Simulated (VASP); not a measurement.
Computed with PBE GGA with D3 dispersion (Becke-Johnson damping), VASP's PBE PAW potentials (set 64) (plane waves; VASP 6.6.1).

A VASP calculation is set up with these files.

INCAR:
```
! general
SYSTEM  = ZrSe2
PREC    = Accurate
ENCUT   = 480
LREAL   = .FALSE.
LASPH   = .TRUE.

! electronic loop
EDIFF   = 1E-6
NELM    = 100
ALGO    = Normal
LMAXMIX = 4

! smearing
ISMEAR  = 1
SIGMA   = 0.1

! functional
GGA     = PE
IVDW    = 12

! ions
IBRION  = 2
NSW     = 60
ISIF    = 3
EDIFFG  = -0.02

! output
LWAVE   = .FALSE.
LCHARG  = .FALSE.
```

POSCAR:
```
ZrSe2
1.0
  3.7488004320   0.0000000000   0.0000000000
 -1.8744002161   3.2465566317   0.0000000000
  0.0000000000   0.0000000000   6.0276375183
Zr Se
1 2
Cartesian
  0.0000000000   0.0000000000   0.0000000000
 -0.0000018745   2.1643721700   1.5930915300
  1.8744020904   1.0821844617   4.4345459883
```

### KPOINTS
```
Automatic mesh
0
G
  9 9 5
```

POTCAR, in this order: Zr_sv Se (PBE.64 set). Program: vasp_std.

Question: What does the run give for the energy per atom (σ→0), dispersion energy, volume per atom, band gap (on the k-mesh)?

Answer: 
```yaml
energy per atom (σ→0): -6.914 eV/atom
dispersion_energy: -1.214 eV
band gap (on the k-mesh): none (metal, semimetal or under 0.01 eV)
volume_per_atom: 24.38 Å³/atom
```

File OSZICAR:
```
...
   4 F= -.20742534E+02 E0= -.20742640E+02  d E =-.292471E-03
       N       E                     dE             d eps       ncg     rms          rms(c)
DAV:   1    -0.195291805010E+02   -0.95267E-03   -0.21356E-02  1600   0.120E+00    0.109E-01
DAV:   2    -0.195288939299E+02    0.28657E-03   -0.15320E-03  1976   0.242E-01    0.517E-02
DAV:   3    -0.195288510974E+02    0.42832E-04   -0.14495E-04  2080   0.783E-02    0.264E-02
DAV:   4    -0.195288378157E+02    0.13282E-04   -0.32957E-05  2304   0.416E-02    0.787E-03
DAV:   5    -0.195288375452E+02    0.27042E-06   -0.28180E-06  1704   0.109E-02
   5 F= -.20742656E+02 E0= -.20742763E+02  d E =-.121861E-03
```

The compound is ZrSe2 in the 1T layered structure. This run relaxes it. Symmetry was kept, so distortions that lower it aren't found. The start is the result of an earlier pass.
